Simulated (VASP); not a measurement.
Here is the system:

```
CELL_PARAMETERS angstrom
      4.09139     0.00000     0.00000
     -2.04570     3.54325     0.00000
      0.00000     0.00000     5.70098
ATOMIC_POSITIONS crystal
  Mn 0.00000 0.00000 0.00000
  Mn 0.00000 0.00000 0.50000
  Sb 0.66667 0.33333 0.75000
  Sb 0.33333 0.66667 0.25000
```

Level of theory: PBE GGA, VASP's PBE PAW potentials (set 64) (plane waves; VASP). Run with 300 eV cut-off, 5×5×3 Γ-centred mesh, Fermi-Dirac smearing of 0.10 eV, potentials Mn_pv Sb.

At this cut-off the stress carries a Pulay error, which pulls relaxed volumes low. Energy and stress use the plane-wave basis of the starting cell. The run has a spin-polarised start. Other spin orders were not tried in this run.

Q: The ions, cell shape and volume are relaxed. Predict the relaxed structure.

A: 
```
CELL_PARAMETERS angstrom
      4.08261     0.00000     0.00000
     -2.04130     3.53564     0.00000
      0.00000     0.00000     5.58745
ATOMIC_POSITIONS crystal
  Mn 0.00000 0.00000 0.00000
  Mn 0.00000 0.00000 0.50000
  Sb 0.66667 0.33333 0.75000
  Sb 0.33333 0.66667 0.25000
```
Space group P6_3/mmc (194), at a tolerance of 0.03 Å. The cell ends with 6.26 μB, on the sites 3.17 3.17 -0.12 -0.12 μB.

Q: How do energy and volume change from the first to the last step?

A: The energy (σ→0) changes by -2.9 meV/atom and the volume by -2.4 %, in 5 ionic steps.

The structure comes from a computed database's MnSb entry; how it stands against other phases isn't given here. This run relaxes it. Symmetry was kept, so distortions that lower it aren't found. The k-mesh is coarse (spacing up to 0.37 per Å, 2π included), so the numbers may not be converged in it. The run is one of a series of settings (EDIFFG = -0.01, IBRION = 2, ISIF = 3, NSW = 50 against the base run), some of them coarse on purpose.
